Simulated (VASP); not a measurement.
Method: PBEsol GGA, VASP's PBE PAW potentials (set 64) (plane waves; VASP).

Gaps are without spin-orbit coupling.

```
Property                                                Value
---------------------------------------------  --------------
volume per atom                                17.36 Å^3/atom
band gap (over mesh and band path)                    0.49 eV
smallest direct gap (over mesh and band path)         0.81 eV
```

Which relaxed crystal gives these values?
(A) PbSe, Cmcm (63)
(B) CrAgS2, R3m (160)
(C) Mg2ZnP2, P3m1 (156)
(D) HgS, P3_221 (154)

B, CrAgS2, R3m (160). It was run ferromagnetic (3 μB per cell), though the real compound orders antiferromagnetically at low temperature; the gaps are those of the ferromagnetic state.
